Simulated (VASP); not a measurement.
# In20GaAs20H9C3 in VASP: single point with PBE+D3(BJ)

Aim: the single point of In20GaAs20H9C3 with PBE+D3(BJ).

All numbers are computed with VASP 6.6.1; they aren't measurements. Logs are shortened: lines on timing, memory, paths and dates and some standing lists are left out, and cuts for length are marked.

## 1. The structure

The cell holds a slab with vacuum, 53 atoms: a = 8.567 Å, b = 12.116 Å, c = 24.067 Å, α = 90.00°, β = 90.00°, γ = 90.00°.

The cell was built by a generator and needn't be a form met in nature.

## 2. Single point, PBE+D3(BJ)

File INCAR:

```
SYSTEM = In20GaAs20H9C3
PREC = Accurate ; ENCUT = 400
EDIFF = 1E-6 ; ISMEAR = 0
SIGMA = 0.05 ; LREAL = Auto
LASPH = .True. ; NELM = 60
ALGO = Normal ; ISIF = 2
LWAVE = .False. ; LCHARG = .False.
GGA = PE ; IVDW = 12
NBANDS = 229 ; ISYM = 0
```

File KPOINTS:

```
Automatic mesh
0
Gamma
  2 2 1
  0 0 0
```

File POSCAR:

```
In20GaAs20H9C3
1.0
    8.5673057609      0.0000000000      0.0000000000
    0.0000000000     12.1160000000      0.0000000000
    0.0000000000      0.0000000000     24.0673057609
In As C H Ga
20 20 3 9 1
Direct
    0.0000000000      0.0000000000      0.1038753579
    0.7500000000      0.2500000000      0.1928685531
    0.2500000000      0.2500000000      0.1928685531
    0.5000000000      0.0000000000      0.1038753579
    0.5000000000      0.0000000000      0.2818617484
    0.2500000000      0.2500000000      0.3708549436
    0.7500000000      0.2500000000      0.3708549436
    0.0000000000      0.0000000000      0.2818617484
    0.0000000000      0.0000000000      0.4598481388
    0.5000000000      0.0000000000      0.4598481388
    0.0000000000      0.5000000000      0.1038753579
    0.7500000000      0.7500000000      0.1928685531
    0.2500000000      0.7500000000      0.1928685531
    0.5000000000      0.5000000000      0.1038753579
    0.5000000000      0.5000000000      0.2818617484
    0.2500000000      0.7500000000      0.3708549436
    0.7500000000      0.7500000000      0.3708549436
    0.0000000000      0.5000000000      0.2818617484
    0.0000000000      0.5000000000      0.4598481388
    0.5000000000      0.5000000000      0.4598481388
    0.0000000000      0.3750000000      0.1928685531
    0.5000000000      0.3750000000      0.1928685531
    0.7500000000      0.1250000000      0.1038753579
    0.2500000000      0.1250000000      0.1038753579
    0.5000000000      0.3750000000      0.3708549436
    0.0000000000      0.3750000000      0.3708549436
    0.2500000000      0.1250000000      0.2818617484
    0.7500000000      0.1250000000      0.2818617484
    0.7500000000      0.1250000000      0.4598481388
    0.2500000000      0.1250000000      0.4598481388
    0.0000000000      0.8750000000      0.1928685531
    0.5000000000      0.8750000000      0.1928685531
    0.7500000000      0.6250000000      0.1038753579
    0.2500000000      0.6250000000      0.1038753579
    0.5000000000      0.8750000000      0.3708549436
    0.0000000000      0.8750000000      0.3708549436
    0.2500000000      0.6250000000      0.2818617484
    0.7500000000      0.6250000000      0.2818617484
    0.7500000000      0.6250000000      0.4598481388
    0.2500000000      0.6250000000      0.4598481388
    0.5000000000      0.5000000000      0.5504274509
    0.1693138912      0.4866234275      0.5981084752
    0.3303479012      0.7634920814      0.5980914111
    0.5970389720      0.4511858841      0.5654153403
    0.5112649430      0.5838308979      0.5654154283
    0.3916956051      0.4649828885      0.5654154267
    0.0485883422      0.4688517084      0.5862975834
    0.1733382516      0.4961100106      0.6433209999
    0.2388864678      0.4141359330      0.5870878663
    0.3326211403      0.7523472774      0.6432231785
    0.4485972325      0.7841746494      0.5844500899
    0.2564946969      0.8348878774      0.5889562567
    0.2500000000      0.6250000000      0.5599839839
```

Potentials or basis: VASP PAW PBE potentials, release 64 (In_d, As, C, H, Ga_d).

Started as:

```bash
$ cat potpaw_PBE.64/In_d/POTCAR potpaw_PBE.64/As/POTCAR potpaw_PBE.64/C/POTCAR potpaw_PBE.64/H/POTCAR potpaw_PBE.64/Ga_d/POTCAR > POTCAR
$ mpirun -np 8 vasp_std > vasp.out
```

OUTCAR:

```text
SYSTEM = In20GaAs20H9C3
   PREC = Accurate
   ENCUT = 400
   EDIFF = 1E-6
   ISMEAR = 0
   LREAL = Auto
   LASPH = .True.
   NELM = 60
   ISIF = 2
   GGA = PE
   IVDW = 12
   ISYM = 0
 IVDW          = 12

 ion  position               nearest neighbor table
   1  0.000  0.000  0.104-  31 2.62  24 2.62  23 2.62
   2  0.750  0.250  0.193-  23 2.62  22 2.62  21 2.62  28 2.62
   3  0.250  0.250  0.193-  24 2.62  22 2.62  21 2.62  27 2.62
   4  0.500  0.000  0.104-  32 2.62  24 2.62  23 2.62
   5  0.500  0.000  0.282-  35 2.62  28 2.62  27 2.62  32 2.62
   6  0.250  0.250  0.371-  30 2.62  27 2.62  25 2.62  26 2.62
   7  0.750  0.250  0.371-  29 2.62  28 2.62  25 2.62  26 2.62
   8  0.000  0.000  0.282-  36 2.62  28 2.62  27 2.62  31 2.62
   9  0.000  0.000  0.460-  36 2.62  30 2.62  29 2.62
  10  0.500  0.000  0.460-  35 2.62  30 2.62  29 2.62
  11  0.000  0.500  0.104-  21 2.62  33 2.62  34 2.62
  12  0.750  0.750  0.193-  33 2.62  32 2.62  31 2.62  38 2.62
  13  0.250  0.750  0.193-  34 2.62  32 2.62  31 2.62  37 2.62
  14  0.500  0.500  0.104-  22 2.62  33 2.62  34 2.62
  15  0.500  0.500  0.282-  25 2.62  37 2.62  38 2.62  22 2.62
  16  0.250  0.750  0.371-  40 2.62  37 2.62  35 2.62  36 2.62
  17  0.750  0.750  0.371-  39 2.62  38 2.62  35 2.62  36 2.62
  18  0.000  0.500  0.282-  26 2.62  37 2.62  38 2.62  21 2.62
  19  0.000  0.500  0.460-  26 2.62  39 2.62  40 2.62
  20  0.500  0.500  0.460-  41 2.18  25 2.62  40 2.62  39 2.62
  21  0.000  0.375  0.193-  11 2.62   3 2.62   2 2.62  18 2.62
  22  0.500  0.375  0.193-  14 2.62   3 2.62   2 2.62  15 2.62
[... 14 lines left out ...]
  37  0.250  0.625  0.282-  16 2.62  15 2.62  18 2.62  13 2.62
  38  0.750  0.625  0.282-  17 2.62  15 2.62  18 2.62  12 2.62
  39  0.750  0.625  0.460-  17 2.62  19 2.62  20 2.62
  40  0.250  0.625  0.460-  53 2.41  16 2.62  20 2.62  19 2.62
  41  0.500  0.500  0.550-  45 1.08  44 1.08  46 1.08  20 2.18
  42  0.169  0.487  0.598-  47 1.09  49 1.09  48 1.09  53 2.03
  43  0.330  0.763  0.598-  51 1.09  52 1.09  50 1.09  53 2.03
  44  0.597  0.451  0.565-  41 1.08
  45  0.511  0.584  0.565-  41 1.08
  46  0.392  0.465  0.565-  41 1.08
  47  0.049  0.469  0.586-  42 1.09
  48  0.173  0.496  0.643-  42 1.09
  49  0.239  0.414  0.587-  42 1.09
  50  0.333  0.752  0.643-  43 1.09
  51  0.449  0.784  0.584-  43 1.09
  52  0.256  0.835  0.589-  43 1.09
  53  0.250  0.625  0.560-  43 2.03  42 2.03  40 2.41

IMPORTANT INFORMATION: All symmetrisations will be switched off!
NOSYMM: (Re-)initialisation of all symmetry stuff for point group C_1.

----------------------------------------------------------------------------------------

                                     Primitive cell

  volume of cell :    2498.2219

  direct lattice vectors                    reciprocal lattice vectors
     8.567305761  0.000000000  0.000000000     0.116722810  0.000000000  0.000000000
     0.000000000 12.116000000  0.000000000     0.000000000  0.082535490  0.000000000
     0.000000000  0.000000000 24.067305761     0.000000000  0.000000000  0.041550143

  length of vectors
     8.567305761 12.116000000 24.067305761     0.116722810  0.082535490  0.041550143

  position of ions in fractional coordinates (direct lattice)
     0.000000000  0.000000000  0.103875358
     0.750000000  0.250000000  0.192868553
     0.250000000  0.250000000  0.192868553
     0.500000000  0.000000000  0.103875358
     0.500000000  0.000000000  0.281861748
     0.250000000  0.250000000  0.370854944
[... 45 lines left out ...]
     0.256494697  0.834887877  0.588956257
     0.250000000  0.625000000  0.559983984

  ion indices of the primitive-cell ions
   primitive index   ion index
                 1           1
                 2           2
                 3           3
                 4           4
                 5           5
                 6           6
[... 45 lines left out ...]
                52          52
                53          53

----------------------------------------------------------------------------------------

 KPOINTS: Automatic mesh

Automatic generation of k-mesh.
 Grid dimensions read from file:
 generate k-points for:    2    2    1

 Generating k-lattice:

  Cartesian coordinates                     Fractional coordinates (reciprocal lattice)
     0.058361405  0.000000000  0.000000000     0.500000000  0.000000000  0.000000000
     0.000000000  0.041267745  0.000000000     0.000000000  0.500000000  0.000000000
     0.000000000  0.000000000  0.041550143     0.000000000  0.000000000  1.000000000

  Length of vectors
     0.058361405  0.041267745  0.041550143

  Shift w.r.t. Gamma in fractional coordinates (k-lattice)
     0.000000000  0.000000000  0.000000000

 Subroutine IBZKPT returns following result:
 ===========================================

 Found      4 irreducible k-points:

 Following reciprocal coordinates:
            Coordinates               Weight
  0.000000  0.000000  0.000000      1.000000
  0.500000  0.000000  0.000000      1.000000
  0.000000  0.500000  0.000000      1.000000
  0.500000  0.500000  0.000000      1.000000
   k-points           NKPTS =      4   k-points in BZ     NKDIM =      4   number of bands    NBANDS=    232
   number of dos      NEDOS =    301   number of ions     NIONS =     53
   total plane-waves  NPLWV = 716800
   dimension x,y,z NGX =    56 NGY =   80 NGZ =  160
   dimension x,y,z NGXF=   112 NGYF=  160 NGZF=  320
   ions per type =              20  20   3   9   1
   NGX,Y,Z   is equivalent  to a cutoff of  10.87, 10.98, 11.05 a.u.
   NGXF,Y,Z  is equivalent  to a cutoff of  21.73, 21.95, 22.10 a.u.
 SYSTEM =  In20GaAs20H9C3
   PREC   = accura    normal or accurate (medium, high low for compatibility)
   ISTART =      0    job   : 0-new  1-cont  2-samecut
   ICHARG =      2    charge: 1-file 2-atom 10-const
   ISPIN  =      1    spin polarized calculation?
   LNONCOLLINEAR =      F non collinear calculations
   LSORBIT =      F    spin-orbit coupling
   LASPH  =      T    aspherical Exc in radial PAW
   ENCUT  =  400.0 eV  29.40 Ry    5.42 a.u.  13.97 19.76 39.25*2*pi/ulx,y,z
   NELM   =     60;   NELMIN=  2; NELMDL= -5     # of ELM steps
   EDIFF  = 0.1E-05   stopping-criterion for ELM
   LREAL  =      T    real-space projection
   EDIFFG = 0.1E-04   stopping-criterion for IOM
   NSW    =      0    number of steps for IOM
   IBRION =     -1    ionic relax: 0-MD 1-quasi-New 2-CG
   NFREE  =      0    steps in history (QN), initial steepest desc. (CG)
   ISIF   =      2    stress and relaxation
   ISYM   =      0    0-nonsym 1-usesym 2-fastsym
   POTIM  = 0.5000    time-step for ionic-motion
   TEBEG  =    0.0;   TEEND  =   0.0 temperature during run
   PSTRESS=    0.0 pullay stress
   NELECT =     394.0000    total number of electrons
   NUPDOWN=      -1.0000    fix difference up-down
   EMIN   =  10.00;   EMAX   =-10.00  energy-range for DOS
   EFERMI =   0.00;   METHOD = LEGACY
   ISMEAR =     0;   SIGMA  =   0.05  broadening in eV -4-tet -1-fermi 0-gaus
   EFERMI_NEDOS =   21; number of points for ismear=-14 and -15
   IALGO  =     38    algorithm
   IMIX   =      4    mixing-type and parameters
     AMIX     =   0.40;   BMIX     =  1.00
     AMIX_MAG =   1.60;   BMIX_MAG =  1.00
  volume/ion in A,a.u.               =      47.14       318.09
  Fermi-wavevector in a.u.,A,eV,Ry     =   0.884497  1.671458 10.644323  0.782336
  Thomas-Fermi vector in A             =   2.005405
   LORBIT       =      0    0 simple, 1 ext, 2 COOP (PROOUT), +10 PAW based schemes
   GGA     = PE    functional components
   LHFCALC =     F    Hartree Fock is set to
   AEXX    =    0.0000 exact exchange contribution
   IVDW    =    12    specifies the selected vdW correction
   LEPSILON=     F    determine dielectric tensor
   LRPA    =     F    only Hartree local field effects (RPA)
 non-spin polarized calculation
 Gauss-broadening in eV      SIGMA  =   0.05
  energy-cutoff  :      400.00
  volume of cell :     2498.22
 maximum number of plane-waves:     45408
 NGX is ok and might be reduce to    56
   NGX = 27   NGY = 39   NGZ = 79

 number of electron     394.0000348 magnetization

 Free energy of the ion-electron system (eV)
  ---------------------------------------------------
  ext. energy  EPLUGINS =         0.00000000
  ---------------------------------------------------
  free energy    TOTEN  =      -204.60993577 eV

  energy without entropy =     -204.60584073  energy(sigma->0) =     -204.60788825

 E-fermi :  -0.2170     XC(G=0):  -5.0463

 val. band max:       -0.2858932739   @ k =   0.0000   0.5000   0.0000
 cond. band min:      -0.1589031103   @ k =   0.0000   0.0000   0.0000
 fundamental gap:      0.1269901636
 Fermi energy:        -0.2170306947

 k-point     1 :       0.0000    0.0000    0.0000
  band No.  band energies     occupation
      1     -15.2421      2.00000
      2     -15.1020      2.00000
      3     -15.0319      2.00000
      4     -15.0166      2.00000
      5     -14.9996      2.00000
      6     -14.9201      2.00000
[... 201 lines left out ...]
    208       1.6663      0.00000
    209       1.6988      0.00000

 k-point     2 :       0.5000    0.0000    0.0000
  band No.  band energies     occupation
      1     -15.2421      2.00000
      2     -15.1021      2.00000
      3     -15.0318      2.00000
      4     -15.0165      2.00000
      5     -14.9995      2.00000
      6     -14.9184      2.00000
[... 201 lines left out ...]
    208       2.2476      0.00000
    209       2.3247      0.00000

 k-point     3 :       0.0000    0.5000    0.0000
  band No.  band energies     occupation
      1     -15.2421      2.00000
      2     -15.1020      2.00000
      3     -15.0319      2.00000
      4     -15.0166      2.00000
      5     -14.9996      2.00000
      6     -14.9193      2.00000
[... 201 lines left out ...]
    208       1.7707      0.00000
    209       1.8418      0.00000

 k-point     4 :       0.5000    0.5000    0.0000
  band No.  band energies     occupation
      1     -15.2421      2.00000
      2     -15.1021      2.00000
      3     -15.0318      2.00000
      4     -15.0165      2.00000
      5     -14.9995      2.00000
      6     -14.9181      2.00000
[... 201 lines left out ...]
    208       2.1155      0.00000
    209       2.2845      0.00000
 [bands above 209 left out]

------------------------ aborting loop because EDIFF is reached ----------------------------------------

 Edisp (eV)  -10.65738

 E8    (eV) :    -4.9757

  FORCE on cell =-STRESS in cart. coord.  units (eV):
  Direction    XX          YY          ZZ          XY          YZ          ZX
  --------------------------------------------------------------------------------------
  -------------------------------------------------------------------------------------
  Total      12.96393     1.07298    15.88148    -0.45082    -2.45162    -0.99658
  in kB       8.31412     0.68813    10.18522    -0.28912    -1.57229    -0.63913
  external pressure =        6.40 kB  Pullay stress =        0.00 kB

 VOLUME and BASIS-vectors are now :
 -----------------------------------------------------------------------------
  energy-cutoff  :      400.00
  volume of cell :     2498.22
      direct lattice vectors                 reciprocal lattice vectors
     8.567305761  0.000000000  0.000000000     0.116722810  0.000000000  0.000000000
     0.000000000 12.116000000  0.000000000     0.000000000  0.082535490  0.000000000
     0.000000000  0.000000000 24.067305761     0.000000000  0.000000000  0.041550143

 POSITION                                       TOTAL-FORCE (eV/Angst)
 -----------------------------------------------------------------------------------
      0.00000      0.00000      2.50000         0.003826      0.792651      0.806282
      6.42548      3.02900      4.64183        -0.013224     -0.346790      0.208021
      2.14183      3.02900      4.64183         0.016005     -0.356737      0.221602
      4.28365      0.00000      2.50000        -0.004277      0.797490      0.789874
      4.28365      0.00000      6.78365        -0.020759      0.440357      0.003533
      2.14183      3.02900      8.92548         0.017591     -0.366748     -0.210999
[... 45 lines left out ...]
      2.19747     10.11550     14.17459        -0.214365      0.074243     -0.117341
      2.14183      7.57250     13.47731         0.143427      0.556647      0.824451
 -----------------------------------------------------------------------------------
    total drift:                               -0.000065      0.016332      0.046741

  FREE ENERGIE OF THE ION-ELECTRON SYSTEM (eV)
  ---------------------------------------------------
  free  energy   TOTEN  =      -215.2673165156 eV

  energy  without entropy=     -215.2632214735  energy(sigma->0) =     -215.26526899
```

It took 8.2 min on 8 MPI ranks of Intel Xeon 6975P-C (Granite Rapids), shared host; peak memory 0.5 GiB.

Results:

```
Free energy                : -215.2673 eV
Largest force              : 1.358 eV/Å
Band gap on the k mesh     : 0.13 eV, indirect (least direct gap 0.15 eV)
Dispersion energy per atom : -0.201 eV
```

Forces in eV/Å, atoms in the order of the input:
```
In   0.004  0.793  0.806
In  -0.013 -0.347  0.208
In   0.016 -0.357  0.222
In  -0.004  0.797  0.790
In  -0.021  0.440  0.004
In   0.018 -0.367 -0.211
In  -0.015 -0.354 -0.132
In   0.031  0.391  0.117
In  -0.016  0.805 -0.881
In   0.009  0.819 -0.793
In  -0.038  0.771  0.807
In   0.002 -0.362  0.237
In  -0.004 -0.257  0.142
In   0.042  0.770  0.861
In   0.056  0.319  0.062
In  -0.185  0.209 -0.203
In   0.262 -0.444  0.085
In  -0.059  0.391 -0.006
In  -0.477  0.663 -0.858
In   0.499  0.170 -0.177
As   0.003 -0.508 -0.234
As  -0.005 -0.505 -0.299
As   0.000 -0.100 -1.285
As   0.001 -0.098 -1.299
As  -0.075 -0.229  0.280
As   0.062 -0.440  0.238
As   0.017 -0.058 -0.024
As  -0.017 -0.042 -0.015
As   0.007 -0.096  1.312
As   0.000 -0.115  1.353
As  -0.003 -0.517 -0.242
As   0.001 -0.527 -0.230
As  -0.006 -0.112 -1.316
As   0.003 -0.036 -1.230
As   0.019 -0.550  0.274
As  -0.007 -0.412  0.057
As   0.005 -0.175  0.243
As  -0.007 -0.076 -0.037
As   0.191  0.362  0.544
As  -0.370 -0.183  0.003
C   -0.014 -1.063 -0.278
C   -0.498  0.447 -0.156
C   -0.293 -0.487 -0.069
H    0.431 -0.174  0.388
H    0.442  0.695  0.025
H    0.520 -0.355  0.054
H   -0.348  0.024  0.024
H    0.007  0.109  0.158
H   -0.273 -0.090  0.005
H   -0.008 -0.057  0.154
H    0.178 -0.116 -0.184
H   -0.214  0.074 -0.117
Ga   0.143  0.557  0.824
```

Caveat: the cutoff is under 1.25 times the usual one of these potentials, so pressure, stress and relaxed cells hold a basis-set (Pulay) error; spin-orbit coupling is left out, which moves the levels of the heavy elements. Expect the measured gap to be larger: semilocal functionals such as PBE lack the derivative discontinuity.
